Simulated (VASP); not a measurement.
Computed with LDA (Ceperley-Alder, Perdew-Zunger), VASP's LDA PAW potentials (set 64) (plane waves; VASP).

VASP ran on this input.

**KPOINTS**
```
Automatic mesh
0
Gamma
6 6 1
0 0 0
```

### POSCAR
```
Tl
1
    3.5893390000     0.0000000000     0.0000000000
    1.7946690000    11.9365580000     0.0000000000
    0.0000000000     0.0000000000    22.5567000000
Tl
12
Direct
  0.6807870000   0.0967600000   0.3753610000
  0.9138330000   0.6306680000   0.3103290000
  0.5416580000   0.3750160000   0.3211680000
  0.8199150000   0.8185030000   0.4295530000
  0.2146950000   0.0289440000   0.5054200000
  0.4477410000   0.5628520000   0.4403880000
  0.0755660000   0.3072000000   0.4512270000
  0.3538230000   0.7506870000   0.5596120000
  0.7486030000   0.9611280000   0.6354790000
  0.9816490000   0.4950360000   0.5704510000
  0.6094740000   0.2393850000   0.5812860000
  0.8877310000   0.6828710000   0.6896710000
```

INCAR:
```
SYSTEM = Tl
PREC = Accurate
ENCUT = 300
EDIFF = 1E-6
NELM = 100
ALGO = Normal
LREAL = .FALSE.
LASPH = .TRUE.
ISMEAR = 0
SIGMA = 0.05
LMAXMIX = 4
LWAVE = .FALSE.
LCHARG = .FALSE.
ISIF = 2
```

POTCAR, in this order: Tl_d (LDA.64 set). Program: vasp_std.

The run wrote:

File OSZICAR:
```
       N       E                     dE             d eps       ncg     rms          rms(c)
DAV:   1     0.521012344051E+03    0.52101E+03   -0.59674E+04  3346   0.892E+02
DAV:   2    -0.605904523903E+01   -0.52707E+03   -0.51071E+03  2660   0.197E+02
DAV:   3    -0.314583863790E+02   -0.25399E+02   -0.24944E+02  2663   0.326E+01
DAV:   4    -0.321635419755E+02   -0.70516E+00   -0.70315E+00  2804   0.469E+00
DAV:   5    -0.321987865847E+02   -0.35245E-01   -0.35240E-01  2994   0.108E+00    0.552E+00
DAV:   6    -0.315379599237E+02    0.66083E+00   -0.14932E+00  2607   0.646E+00    0.345E+00
DAV:   7    -0.314587330425E+02    0.79227E-01   -0.53473E-01  2671   0.299E+00    0.183E+00
DAV:   8    -0.314554879442E+02    0.32451E-02   -0.39592E-01  2672   0.345E+00    0.754E-01
DAV:   9    -0.314226066351E+02    0.32881E-01   -0.25121E-01  2664   0.242E+00    0.293E-01
DAV:  10    -0.314187920386E+02    0.38146E-02   -0.26104E-02  2634   0.855E-01    0.145E-01
DAV:  11    -0.314193295389E+02   -0.53750E-03   -0.48754E-03  2647   0.241E-01    0.889E-02
DAV:  12    -0.314201944803E+02   -0.86494E-03   -0.86817E-04  2580   0.139E-01    0.449E-02
DAV:  13    -0.314210671742E+02   -0.87269E-03   -0.48718E-04  2615   0.515E-02    0.317E-02
DAV:  14    -0.314223460473E+02   -0.12789E-02   -0.54393E-04  2481   0.560E-02    0.144E-02
DAV:  15    -0.314226556911E+02   -0.30964E-03   -0.55927E-05  2664   0.198E-02    0.947E-03
DAV:  16    -0.314229984712E+02   -0.34278E-03   -0.67737E-05  1895   0.145E-02    0.555E-03
DAV:  17    -0.314231899248E+02   -0.19145E-03   -0.16056E-05  1912   0.696E-03    0.325E-03
DAV:  18    -0.314233436235E+02   -0.15370E-03   -0.23036E-05  1813   0.568E-03    0.212E-03
DAV:  19    -0.314234098467E+02   -0.66223E-04   -0.47271E-06  1659   0.374E-03    0.131E-03
DAV:  20    -0.314234676282E+02   -0.57782E-04   -0.36145E-06  1612   0.206E-03    0.759E-04
DAV:  21    -0.314234972540E+02   -0.29626E-04   -0.24670E-06  1627   0.156E-03    0.304E-04
DAV:  22    -0.314235028216E+02   -0.55676E-05   -0.22817E-07  1611   0.648E-04    0.206E-04
DAV:  23    -0.314235069084E+02   -0.40868E-05   -0.27620E-07  1528   0.550E-04    0.956E-05
DAV:  24    -0.314235078056E+02   -0.89718E-06   -0.39432E-08  1573   0.370E-04
   1 F= -.31423508E+02 E0= -.31416985E+02  d E =-.130451E-01
```

### OUTCAR
```
------------------------ aborting loop because EDIFF is reached ----------------------------------------
  FORCE on cell =-STRESS in cart. coord.  units (eV):
  Direction    XX          YY          ZZ          XY          YZ          ZX
  --------------------------------------------------------------------------------------
  Total      -13.2902401    -14.8795363    -10.3384682      0.0000006      0.3761412     -0.0000000
  in kB      -22.0330315    -24.6678230    -17.1394794      0.0000010      0.6235802     -0.0000000
  external PRESSURE =     -21.2801113 kB  Pullay stress =       0.0000000 kB
  volume of cell :      966.43
      direct lattice vectors                 reciprocal lattice vectors
     3.589339000  0.000000000  0.000000000     0.278602829 -0.041888111  0.000000000
     1.794669000 11.936558000  0.000000000     0.000000000  0.083776244  0.000000000
     0.000000000  0.000000000 22.556700000     0.000000000  0.000000000  0.044332726
 POSITION                                       TOTAL-FORCE (eV/Angst)
 -----------------------------------------------------------------------------------
      2.61723      1.15498      8.46691        -0.000000      0.187956      0.328253
      4.41190      7.52801      7.00000         0.000000     -0.160365      0.450557
      2.61722      4.47640      7.24449        -0.000000      0.002531      0.426435
      4.41189      9.77011      9.68930        -0.000000      0.049209      0.049077
      0.82256      0.34549     11.40061         0.000000     -0.038719      0.011703
      2.61723      6.71852      9.93370         0.000000     -0.030470      0.047550
      0.82255      3.66691     10.17819         0.000000     -0.023562     -0.005058
      2.61723      8.96062     12.62300         0.000000     -0.059919      0.071393
      4.41190     11.47256     14.33431         0.000000     -0.142086     -0.358212
      4.41190      5.90903     12.86749        -0.000000      0.098358     -0.128989
      2.61723      2.85743     13.11189         0.000000     -0.040651     -0.257393
      4.41189      8.15113     15.55670        -0.000000      0.157719     -0.635315
 -----------------------------------------------------------------------------------
    total drift:                                0.009290      0.000423      0.001323
  FREE ENERGIE OF THE ION-ELECTRON SYSTEM (eV)
  ---------------------------------------------------
  free  energy   TOTEN  =       -31.4235078056 eV

  energy  without entropy=      -31.4104626815  energy(sigma->0) =      -31.41698524
```
(Selected blocks of OUTCAR.)

File OUTCAR:
```
 val. band max:       -0.2788586254   @ k =   0.3333   0.0000   0.0000

 cond. band min:      -0.2328037903   @ k =   0.0000   0.3333   0.0000


 Fermi energy:        -0.2357251613

 k-point     1 :       0.0000    0.0000    0.0000
  band No.  band energies     occupation
      1     -12.0011      2.00000
      2     -11.9135      2.00000
      3     -11.8641      2.00000
      4     -11.8493      2.00000
      5     -11.8391      2.00000
      6     -11.8214      2.00000
      7     -11.8082      2.00000
      8     -11.7646      2.00000
      9     -11.7529      2.00000
     10     -11.7482      2.00000
     11     -11.7473      2.00000
     12     -11.7409      2.00000
     13     -11.7330      2.00000
     14     -11.7291      2.00000
     15     -11.7100      2.00000
     16     -11.6895      2.00000
     17     -11.6868      2.00000
     18     -11.6661      2.00000
     19     -11.6533      2.00000
     20     -11.6458      2.00000
     21     -11.6453      2.00000
     22     -11.6168      2.00000
     23     -11.6151      2.00000
     24     -11.6133      2.00000
     25     -11.6073      2.00000
     26     -11.6007      2.00000
     27     -11.5895      2.00000
     28     -11.5877      2.00000
     29     -11.5741      2.00000
     30     -11.5691      2.00000
     31     -11.5534      2.00000
     32     -11.5523      2.00000
     33     -11.5420      2.00000
     34     -11.5371      2.00000
     35     -11.5342      2.00000
     36     -11.5097      2.00000
     37     -11.5083      2.00000
     38     -11.5007      2.00000
     39     -11.4920      2.00000
     40     -11.4817      2.00000
     41     -11.4708      2.00000
     42     -11.4523      2.00000
     43     -11.4469      2.00000
     44     -11.3934      2.00000
     45     -11.3770      2.00000
     46     -11.3722      2.00000
     47     -11.3529      2.00000
     48     -11.3370      2.00000
     49     -11.3217      2.00000
     50     -11.2802      2.00000
     51     -11.2669      2.00000
...
```

At this cut-off the stress carries a Pulay error, which pulls relaxed volumes low. The cell holds a wide vacuum, so values per volume refer to the whole cell.  Unless said otherwise, spin-orbit coupling is left out, though it shifts the bands of the heavy elements here.

The cell is a sheet with vacuum, built from a database entry that may be metastable or hypothetical. The run gives a metal, with partly filled levels around the Fermi energy: the space between the printed valence and conduction band edges comes from the coarse k-mesh and is no band gap.
